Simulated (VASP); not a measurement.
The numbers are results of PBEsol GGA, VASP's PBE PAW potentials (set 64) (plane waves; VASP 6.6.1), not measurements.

VASP input:

INCAR:
```
! general
SYSTEM   =  GaS
PREC     =  Accurate
ENCUT    =  300
LREAL    =  .FALSE.   ! projection in real space or not
LASPH    =  .TRUE.   ! aspherical one-centre terms

! electronic loop
EDIFF    =  1E-6   ! SCF stop (eV)
NELM     =  100   ! most electronic steps
ALGO     =  Normal   ! blocked Davidson
LMAXMIX  =  4

! smearing
ISMEAR   =  0
SIGMA    =  0.01

! functional
GGA      =  PS

! ions
ISIF     =  2

! output
LWAVE    =  .FALSE.
LCHARG   =  .FALSE.
```

### POSCAR
```
GaS
1
    3.5932500000     0.0000000000     0.0000000000
   -1.7966250000     3.1118460000     0.0000000000
    0.0000000000     0.0000000000    16.0146600000
Ga S
4 4
Direct
  0.3902270000   0.6880160000   0.3226920000
  0.6548730000   0.3133390000   0.6766170000
  0.6524810000   0.2969670000   0.8287400000
  0.3522470000   0.6578160000   0.1722060000
  0.3493720000   0.6990150000   0.8939850000
  0.6613690000   0.3504450000   0.1054870000
  0.6337030000   0.3368480000   0.3956190000
  0.3057280000   0.6575540000   0.6046540000
```

File KPOINTS:
```
Regular mesh
0
gamma
 7 7 2
0 0 0
```

POTCAR, in this order: Ga_d S (PBE.64 set). Program: vasp_std.

The run wrote:

File OSZICAR:
```
       N       E                     dE             d eps       ncg     rms          rms(c)
DAV:   1     0.608379139940E+03    0.60838E+03   -0.26136E+04  4703   0.178E+03
DAV:   2     0.637031396136E+02   -0.54468E+03   -0.53058E+03  5017   0.473E+02
DAV:   3    -0.301523276894E+02   -0.93855E+02   -0.90605E+02  5362   0.156E+02
DAV:   4    -0.364263082266E+02   -0.62740E+01   -0.62293E+01  5817   0.424E+01
DAV:   5    -0.366330918283E+02   -0.20678E+00   -0.20637E+00  6330   0.720E+00    0.133E+01
DAV:   6    -0.357003246640E+02    0.93277E+00   -0.17956E+00  6552   0.215E+01    0.858E+00
DAV:   7    -0.356146745942E+02    0.85650E-01   -0.14490E+00  5738   0.808E+00    0.123E+00
DAV:   8    -0.355996222428E+02    0.15052E-01   -0.27657E-01  5768   0.776E+00    0.147E+00
DAV:   9    -0.356022786001E+02   -0.26564E-02   -0.39037E-02  5459   0.133E+00    0.339E-01
DAV:  10    -0.356014657028E+02    0.81290E-03   -0.77808E-03  6240   0.128E+00    0.299E-01
DAV:  11    -0.356014628992E+02    0.28036E-05   -0.23881E-03  5644   0.481E-01    0.891E-02
DAV:  12    -0.356015071344E+02   -0.44235E-04   -0.46467E-04  6387   0.184E-01    0.729E-02
DAV:  13    -0.356015109595E+02   -0.38251E-05   -0.70616E-05  7379   0.103E-01    0.608E-02
DAV:  14    -0.356015142456E+02   -0.32861E-05   -0.18958E-05  5033   0.307E-02    0.469E-02
DAV:  15    -0.356015164723E+02   -0.22267E-05   -0.33395E-06  4582   0.183E-02    0.229E-02
DAV:  16    -0.356015166343E+02   -0.16195E-06   -0.13328E-06  3259   0.315E-02
   1 F= -.35601517E+02 E0= -.35601517E+02  d E =-.246877E-34
```

OUTCAR:
```
------------------------ aborting loop because EDIFF is reached ----------------------------------------
  FORCE on cell =-STRESS in cart. coord.  units (eV):
  Direction    XX          YY          ZZ          XY          YZ          ZX
  --------------------------------------------------------------------------------------
  Total       -1.5249458      0.1401291      0.1695231     -1.1218717     -1.7480262     -0.2123683
  in kB      -13.6440009      1.2537632      1.5167581    -10.0376150    -15.6399462     -1.9001027
  external PRESSURE =      -3.6244932 kB  Pullay stress =       0.0000000 kB
  volume of cell :      179.07
      direct lattice vectors                 reciprocal lattice vectors
     3.593250000  0.000000000  0.000000000     0.278299590  0.160676332  0.000000000
    -1.796625000  3.111846000  0.000000000     0.000000000  0.321352663  0.000000000
     0.000000000  0.000000000 16.014660000     0.000000000  0.000000000  0.062442787
  FREE ENERGIE OF THE ION-ELECTRON SYSTEM (eV)
  ---------------------------------------------------
  free  energy   TOTEN  =       -35.6015166343 eV

  energy  without entropy=      -35.6015166343  energy(sigma->0) =      -35.60151663
```
(Selected blocks of OUTCAR.)

At this cut-off the stress carries a Pulay error, which pulls relaxed volumes low.

The structure comes from a computed database's GaS entry; how it stands against other phases isn't given here. The cell was not relaxed at this level, atoms are displaced from their ideal sites.
